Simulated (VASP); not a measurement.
# Ca3SbP (Pm-3m) in VASP: relaxation of cell and atoms with r2SCAN

Aim: the relaxation of cell and atoms of Ca3SbP with r2SCAN.

Program: VASP 6.6.1. These are calculated values, not measurements. Logs are shortened: lines on timing, memory, paths and dates and some standing lists are left out, and cuts for length are marked.

### Step 1. The cell of the first run

It takes space group Pm-3m (No. 221, cubic). The conventional cell has a = 5.560 Å, b = 5.560 Å, c = 5.560 Å, α = 90.00°, β = 90.00°, γ = 90.00°. Sb (site symmetry m-3m) has 12 Ca at 3.93 Å and 8 P at 4.82 Å within 5.2 Å. P (site symmetry m-3m) has 6 Ca at 2.78 Å within 3.7 Å. Within 3.7 Å of Ca (site symmetry 4/mmm) lie 2 P at 2.78 Å.

### Step 2. Relaxation of cell and atoms, r2SCAN

POSCAR reads:

```
Ca3SbP
1.0
    5.5600000000      0.0000000000      0.0000000000
    0.0000000000      5.5600000000      0.0000000000
    0.0000000000      0.0000000000      5.5600000000
Sb P Ca
1 1 3
Direct
    0.0000000000      0.0000000000      0.0000000000
    0.5000000000      0.5000000000      0.5000000000
    0.5000000000      0.5000000000      0.0000000000
    0.0000000000      0.5000000000      0.5000000000
    0.5000000000      0.0000000000      0.5000000000
```

INCAR.step1 reads:

```
SYSTEM = Ca3SbP
  PREC = Accurate
  ENCUT = 550
  ISMEAR = -1
  SIGMA = 0.01
  LREAL = .False.
  LASPH = .True.
  NELM = 120
  GGA = PE
  ALGO = Normal
  EDIFF = 1E-5
  LWAVE = .True.
  LCHARG = .False.
  GGA_COMPAT = .False.
  IBRION = 2
  ISIF = 3
  EDIFFG = -0.005
  NELMIN = 4
  NSW = 100
```

INCAR.step2 reads:

```
SYSTEM = Ca3SbP
  PREC = Accurate
  ENCUT = 550
  EDIFF = 1E-7
  ISMEAR = -1
  SIGMA = 0.01
  LREAL = .False.
  LASPH = .True.
  NELM = 120
  ALGO = Normal
  ISIF = 3
  LWAVE = .False.
  LCHARG = .False.
  METAGGA = R2SCAN
  LMIXTAU = .True.
  IBRION = 2
  NSW = 60
  EDIFFG = -0.03
  ISTART = 1
  GGA_COMPAT = .False.
  NELMIN = 4
```

KPOINTS reads:

```
regular mesh
0
Gamma
  3 3 3
  0 0 0
```

Potentials or basis: VASP PAW PBE potentials, release 64 (Sb_d_GW, P, Ca_sv).

The run is started by

```
$ cat potpaw_PBE.64/Sb_d_GW/POTCAR potpaw_PBE.64/P/POTCAR potpaw_PBE.64/Ca_sv/POTCAR > POTCAR
$ cp INCAR.step1 INCAR
$ mpirun -np 1 vasp_std > vasp.out
$ cp INCAR.step2 INCAR
$ mpirun -np 1 vasp_std > vasp.out
```

OUTCAR:

```text
SYSTEM = Ca3SbP
   PREC = Accurate
   ENCUT = 550
   EDIFF = 1E-7
   ISMEAR = -1
   LREAL = .False.
   LASPH = .True.
   NELM = 120
   ISIF = 3
   METAGGA = R2SCAN
   IBRION = 2
   NSW = 60
   EDIFFG = -0.03
   ISTART = 1
   NELMIN = 4

 ion  position               nearest neighbor table
   1  0.000  0.000  0.000-
   2  0.500  0.500  0.500-   3 2.78   4 2.78   5 2.78   3 2.78   5 2.78   4 2.78
   3  0.500  0.500  0.000-   2 2.78   2 2.78
   4  0.000  0.500  0.500-   2 2.78   2 2.78
   5  0.500  0.000  0.500-   2 2.78   2 2.78

  LATTYP: Found a simple cubic cell.
 ALAT       =     5.5600000000

  Lattice vectors:

 A1 = (   5.5600000000,   0.0000000000,   0.0000000000)
 A2 = (   0.0000000000,   5.5600000000,   0.0000000000)
 A3 = (   0.0000000000,   0.0000000000,   5.5600000000)

Analysis of symmetry for initial positions (statically):
=====================================================================
 Subroutine PRICEL returns:
 Original cell was already a primitive cell.

 Routine SETGRP: Setting up the symmetry group for a
 simple cubic supercell.

 Subroutine GETGRP returns: Found 48 space group operations
 (whereof 48 operations were pure point group operations)
 out of a pool of 48 trial point group operations.

The static configuration has the point symmetry O_h .

Analysis of symmetry for dynamics (positions and initial velocities):
=====================================================================
 Subroutine PRICEL returns:
 Original cell was already a primitive cell.

 Routine SETGRP: Setting up the symmetry group for a
 simple cubic supercell.

 Subroutine GETGRP returns: Found 48 space group operations
 (whereof 48 operations were pure point group operations)
 out of a pool of 48 trial point group operations.

The dynamic configuration has the point symmetry O_h .

 Subroutine INISYM returns: Found 48 space group operations
 (whereof 48 operations are pure point group operations),
 and found     1 'primitive' translations

----------------------------------------------------------------------------------------

                                     Primitive cell

  volume of cell :     171.8796

  direct lattice vectors                    reciprocal lattice vectors
     5.560000000  0.000000000  0.000000000     0.179856115  0.000000000  0.000000000
     0.000000000  5.560000000  0.000000000     0.000000000  0.179856115  0.000000000
     0.000000000  0.000000000  5.560000000     0.000000000  0.000000000  0.179856115

  length of vectors
     5.560000000  5.560000000  5.560000000     0.179856115  0.179856115  0.179856115

  position of ions in fractional coordinates (direct lattice)
     0.000000000  0.000000000  0.000000000
     0.500000000  0.500000000  0.500000000
     0.500000000  0.500000000  0.000000000
     0.000000000  0.500000000  0.500000000
     0.500000000  0.000000000  0.500000000

  ion indices of the primitive-cell ions
   primitive index   ion index
                 1           1
                 2           2
                 3           3
                 4           4
                 5           5

----------------------------------------------------------------------------------------

 KPOINTS: regular mesh

Automatic generation of k-mesh.
 Grid dimensions read from file:
 generate k-points for:    3    3    3

 Generating k-lattice:

  Cartesian coordinates                     Fractional coordinates (reciprocal lattice)
     0.059952038  0.000000000  0.000000000     0.333333333  0.000000000  0.000000000
     0.000000000  0.059952038  0.000000000     0.000000000  0.333333333  0.000000000
     0.000000000  0.000000000  0.059952038     0.000000000  0.000000000  0.333333333

  Length of vectors
     0.059952038  0.059952038  0.059952038

  Shift w.r.t. Gamma in fractional coordinates (k-lattice)
     0.000000000  0.000000000  0.000000000

 Subroutine IBZKPT returns following result:
 ===========================================

 Found      4 irreducible k-points:

 Following reciprocal coordinates:
            Coordinates               Weight
  0.000000  0.000000  0.000000      1.000000
  0.333333  0.000000  0.000000      6.000000
  0.333333  0.333333  0.000000     12.000000
  0.333333  0.333333  0.333333      8.000000
   k-points           NKPTS =      4   k-points in BZ     NKDIM =      4   number of bands    NBANDS=     30
   number of dos      NEDOS =    301   number of ions     NIONS =      5
   total plane-waves  NPLWV = 110592
   dimension x,y,z NGX =    48 NGY =   48 NGZ =   48
   dimension x,y,z NGXF=    96 NGYF=   96 NGZF=   96
   ions per type =               1   1   3
   NGX,Y,Z   is equivalent  to a cutoff of  14.35, 14.35, 14.35 a.u.
   NGXF,Y,Z  is equivalent  to a cutoff of  28.70, 28.70, 28.70 a.u.
 SYSTEM =  Ca3SbP
   PREC   = accura    normal or accurate (medium, high low for compatibility)
   ISTART =      1    job   : 0-new  1-cont  2-samecut
   ICHARG =      0    charge: 1-file 2-atom 10-const
   ISPIN  =      1    spin polarized calculation?
   LNONCOLLINEAR =      F non collinear calculations
   LSORBIT =      F    spin-orbit coupling
   LASPH  =      T    aspherical Exc in radial PAW
   ENCUT  =  550.0 eV  40.42 Ry    6.36 a.u.  10.63 10.63 10.63*2*pi/ulx,y,z
   NELM   =    120;   NELMIN=  4; NELMDL=  0     # of ELM steps
   EDIFF  = 0.1E-06   stopping-criterion for ELM
   LREAL  =      F    real-space projection
   EDIFFG = -.3E-01   stopping-criterion for IOM
   NSW    =     60    number of steps for IOM
   IBRION =      2    ionic relax: 0-MD 1-quasi-New 2-CG
   NFREE  =      1    steps in history (QN), initial steepest desc. (CG)
   ISIF   =      3    stress and relaxation
   ISYM   =      2    0-nonsym 1-usesym 2-fastsym
   POTIM  = 0.5000    time-step for ionic-motion
   TEBEG  =    0.0;   TEEND  =   0.0 temperature during run
   PSTRESS=    0.0 pullay stress
   NELECT =      50.0000    total number of electrons
   NUPDOWN=      -1.0000    fix difference up-down
   EMIN   =  10.00;   EMAX   =-10.00  energy-range for DOS
   EFERMI =   0.00;   METHOD = LEGACY
   ISMEAR =    -1;   SIGMA  =   0.01  broadening in eV -4-tet -1-fermi 0-gaus
   EFERMI_NEDOS =   21; number of points for ismear=-14 and -15
   IALGO  =     38    algorithm
   IMIX   =      4    mixing-type and parameters
     AMIX     =   0.40;   BMIX     =  1.00
     AMIX_MAG =   1.60;   BMIX_MAG =  1.00
  volume/ion in A,a.u.               =      34.38       231.98
  Fermi-wavevector in a.u.,A,eV,Ry     =   1.084734  2.049851 16.009275  1.176649
  Thomas-Fermi vector in A             =   2.220831
   LORBIT       =      0    0 simple, 1 ext, 2 COOP (PROOUT), +10 PAW based schemes
   METAGGA = R2SCAN    functional components
   LHFCALC =     F    Hartree Fock is set to
   AEXX    =    0.0000 exact exchange contribution
   IVDW    =     0    specifies the selected vdW correction
   LEPSILON=     F    determine dielectric tensor
   LRPA    =     F    only Hartree local field effects (RPA)
 conjugate gradient relaxation of ions
 non-spin polarized calculation
  energy-cutoff  :      550.00
  volume of cell :      171.88
 maximum number of plane-waves:      5046
 NGX is ok and might be reduce to    42
   NGX = 21   NGY = 21   NGZ = 21

--------------------------------------- Ionic step        1  -------------------------------------------

 number of electron      50.0000003 magnetization

 Free energy of the ion-electron system (eV)
  ---------------------------------------------------
  ext. energy  EPLUGINS =         0.00000000
  ---------------------------------------------------
  free energy    TOTEN  =       -61.37349112 eV

  energy without entropy =      -61.37349112  energy(sigma->0) =      -61.37349112

------------------------ aborting loop because EDIFF is reached ----------------------------------------

  FORCE on cell =-STRESS in cart. coord.  units (eV):
  Direction    XX          YY          ZZ          XY          YZ          ZX
  --------------------------------------------------------------------------------------
  -------------------------------------------------------------------------------------
  Total       -3.5625467     -3.5625467     -3.5625467     -0.0000000      0.0000000      0.0000000
  in kB      -33.2083099    -33.2083099    -33.2083099     -0.0000000      0.0000000      0.0000000
  external PRESSURE =     -33.2083099 kB  Pullay stress =       0.0000000 kB

 VOLUME and BASIS-vectors are now :
 -----------------------------------------------------------------------------
  energy-cutoff  :      550.00
  volume of cell :      171.88
      direct lattice vectors                 reciprocal lattice vectors
     5.560000000  0.000000000  0.000000000     0.179856115  0.000000000  0.000000000
     0.000000000  5.560000000  0.000000000     0.000000000  0.179856115  0.000000000
     0.000000000  0.000000000  5.560000000     0.000000000  0.000000000  0.179856115
[... 40 lines left out ...]
 POSITION                                       TOTAL-FORCE (eV/Angst)
 -----------------------------------------------------------------------------------
      0.00000      0.00000      0.00000         0.000000      0.000000      0.000000
      2.68444      2.68444      2.68444        -0.000000      0.000000      0.000000
      2.68444      2.68444      0.00000        -0.000000      0.000000      0.000000
     -0.00000      2.68444      2.68444         0.000000      0.000000      0.000000
      2.68444      0.00000      2.68444         0.000000      0.000000      0.000000
 -----------------------------------------------------------------------------------
    total drift:                                0.000000      0.000000     -0.000000

  FREE ENERGIE OF THE ION-ELECTRON SYSTEM (eV)
  ---------------------------------------------------
  free  energy   TOTEN  =       -61.5491663773 eV

  energy  without entropy=      -61.5491663773  energy(sigma->0) =      -61.54916638

--------------------------------------- Ionic step        3  -------------------------------------------

 number of electron      50.0000002 magnetization

 Free energy of the ion-electron system (eV)
  ---------------------------------------------------
  ext. energy  EPLUGINS =         0.00000000
  ---------------------------------------------------
  free energy    TOTEN  =       -61.55060414 eV

  energy without entropy =      -61.55060414  energy(sigma->0) =      -61.55060414

 E-fermi :   3.1800     XC(G=0):  -9.0894

 val. band max:        2.9348844752   @ k =   0.0000   0.0000   0.0000
 cond. band min:       3.9720412701   @ k =   0.0000   0.0000   0.0000
 fundamental gap:      1.0371567949
 Fermi energy:         3.1799986498

 k-point     1 :       0.0000    0.0000    0.0000
  band No.  band energies     occupation
      1     -39.9425      2.00000
      2     -39.9204      2.00000
      3     -39.9204      2.00000
      4     -25.4597      2.00000
      5     -25.4597      2.00000
      6     -25.4597      2.00000
[... 143 lines left out ...]
 POSITION                                       TOTAL-FORCE (eV/Angst)
 -----------------------------------------------------------------------------------
      0.00000      0.00000      0.00000         0.000000      0.000000      0.000000
      2.69188      2.69188      2.69188        -0.000000      0.000000      0.000000
      2.69188      2.69188      0.00000        -0.000000      0.000000      0.000000
     -0.00000      2.69188      2.69188         0.000000      0.000000      0.000000
      2.69188      0.00000      2.69188         0.000000      0.000000      0.000000
 -----------------------------------------------------------------------------------
    total drift:                                0.000000      0.000000     -0.000000

  FREE ENERGIE OF THE ION-ELECTRON SYSTEM (eV)
  ---------------------------------------------------
  free  energy   TOTEN  =       -61.5506041370 eV

  energy  without entropy=      -61.5506041370  energy(sigma->0) =      -61.55060414

 reached required accuracy - stopping structural energy minimisation
```

It took 6 min on 1 thread of AMD EPYC 9R45 (Zen 5), shared host; peak memory 0.35 GiB.

Results:

| Quantity | Value |
| --- | --- |
| Free energy | -61.5506 eV |
| Relaxed volume | 31.21 Å³/atom |
| Relaxed cell | a = 5.384 Å, b = 5.384 Å, c = 5.384 Å, α = 90.00°, β = 90.00°, γ = 90.00° |
| Space group after relaxing (to 0.1 Å) | Pm-3m (No. 221) |
| Energy gained by relaxing | 35.4 meV/atom |
| Ionic steps | 3 |
| Pressure after relaxing | 0.0 GPa |
| Band gap on the k mesh | 1.04 eV |

Step by step:
```
step  energy change (eV)  largest force (eV/Å)  pressure (GPa)  volume (Å³)
   1              0.0000                0.0000           -3.32       171.88
   2             -0.1757                0.0000            0.36       154.76
   3             -0.1771                0.0000            0.01       156.05
```

Final structure:
```
Sb P Ca
1.0
     5.38375    0.00000    0.00000
     0.00000    5.38375    0.00000
     0.00000    0.00000    5.38375
Sb P Ca
1 1 3
Cartesian
  0.0000 0.0000 0.0000
  2.6919 2.6919 2.6919
  2.6919 2.6919 0.0000
  0.0000 2.6919 2.6919
  2.6919 0.0000 2.6919
```

Caveat: the PAW data sets were made with another functional, which shifts forces and pressure a little; spin-orbit coupling is left out, which moves the levels of the heavy elements.
